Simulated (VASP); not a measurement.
```yaml
crystal:
  lattice:
    - [0.00000, 2.06004, 2.06004]
    - [2.06004, 0.00000, 2.06004]
    - [2.06004, 2.06004, 0.00000]
  atoms:
    - { symbol: V, position: [0.01820, 0.01820, 0.98180] }
    - { symbol: N, position: [0.50000, 0.50000, 0.50000] }
```

These are PBE GGA, VASP's PBE PAW potentials (set 64) (plane waves; VASP) values and carry that method's errors. Run with 600 eV cut-off, 14×14×14 Γ-centred mesh, first-order Methfessel-Paxton smearing of 0.10 eV, potentials V_sv N.

### Question
Which forces act on the atoms, in eV/Å?

### Answer

```
atom     Fx     Fy      Fz
----  -----  -----  ------
V1    0.000  0.000  -0.412
N2    0.000  0.000   0.412
```

### Question
Give the stress tensor in GPa (positive for a compressed cell).

### Answer

```
-0.15   0.00   0.00
 0.00  -0.15   0.00
 0.00   0.00   2.59
```
The pressure is its mean diagonal, 0.76 GPa.

The compound is VN in the rock salt structure, which distorts at low temperature. This cell was strained or had an atom moved on purpose. The run is not spin-polarised, so no magnetic state was tried. VASP warned that the highest band is occupied, so more bands are needed.
